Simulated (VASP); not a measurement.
VASP runs on PtSb2 (space group Pa-3) share one base input (PBE GGA, plane waves, VASP's PBE PAW potentials (set 64)) and change the settings named in each case.

File KPOINTS:
```
Automatic
0
Gamma
3 3 3
```

### INCAR
```
! general
SYSTEM   =  PtSb2
PREC     =  Accurate
ENCUT    =  300
LREAL    =  .FALSE.
LASPH    =  .TRUE.

! electronic loop
EDIFF    =  1E-6
NELM     =  100
ALGO     =  Normal
LMAXMIX  =  6

! smearing
ISMEAR   =  -1
SIGMA    =  0.01

! functional
GGA      =  PE

! ions
ISIF     =  2

! output
LWAVE    =  .FALSE.
LCHARG   =  .FALSE.
```

File POSCAR:
```
PtSb2
13.002360
  0.5000000000   0.0000000000   0.0000000000
  0.0000000000   0.5000000000   0.0000000000
  0.0000000000   0.0000000000   0.5000000000
Sb Pt
8 4
Cart
  0.3125000000   0.4375000000   0.0625000000
  0.0625000000   0.3125000000   0.4375000000
  0.3125000000   0.3125000000   0.3125000000
  0.1875000000   0.1875000000   0.1875000000
  0.4375000000   0.0625000000   0.3125000000
  0.4375000000   0.1875000000   0.0625000000
  0.0625000000   0.4375000000   0.1875000000
  0.1875000000   0.0625000000   0.4375000000
  0.0000000000   0.2500000000   0.2500000000
  0.2500000000   0.0000000000   0.2500000000
  0.0000000000   0.0000000000   0.0000000000
  0.2500000000   0.2500000000   0.0000000000
```

POTCAR, in this order: Sb Pt (PBE.64 set). Program: vasp_std.

```tsv
change	E(σ→0) (eV/atom)	pressure (GPa)	largest force (eV/Å)	−TS (eV)
base run	-5.2503	2.23	0.030	-0.0050
EDIFF = 1E-09, ENCUT = 420, KPOINTS 5×5×5 Γ-centred mesh	-5.2641	2.30	0.087	-0.0010
EDIFF = 1E-03, ENCUT = 210, GGA removed, ISMEAR = 1, SIGMA = 0.272, KPOINTS 8×8×8 Γ-centred mesh, POTCAR Sb Pt (LDA.64 set)	-6.2078	-7.57	0.060	0.0165
ENCUT = 240, GGA removed, ISMEAR = 1, SIGMA = 0.5, KPOINTS 2×2×2 Γ-centred mesh, POTCAR Sb Pt (LDA.64 set)	-6.1644	-4.26	0.225	-0.0647
EDIFF = 1E-04, GGA removed, SIGMA = 0.2, KPOINTS 4×4×4 Γ-centred mesh, POTCAR Sb Pt (LDA.64 set)	-6.2180	-3.75	0.099	-0.3709
ENCUT = 180, ISMEAR = 1, SIGMA = 0.272, KPOINTS 1×1×1 Γ-centred mesh	-5.5415	-13.30	2.593	-0.3048
ENCUT = 180, ISMEAR = 1, SIGMA = 0.272, KPOINTS 6×6×6 Γ-centred mesh	-5.2371	-12.57	0.091	0.0177
```
 Energies of different potentials or functionals have different zeros.  Unless said otherwise, spin-orbit coupling is left out, though it shifts the bands of the heavy elements here. Pressures at cutoffs below 300 eV carry a Pulay error, which at 180 eV makes up most of the value: the strongly negative pressures there are an artefact of the small basis.

Left out are runs that ran out of time, are held back, or changed the cell or the kind of run, fixed moments of cells without a moment, rows past the twelfth, gaps on odd meshes, pressures of charged cells and columns that move by less than the noise.

The structure is a typed PtSb2 crystal. The cell was not relaxed at this level, its lattice was scaled by up to 2.5 %.
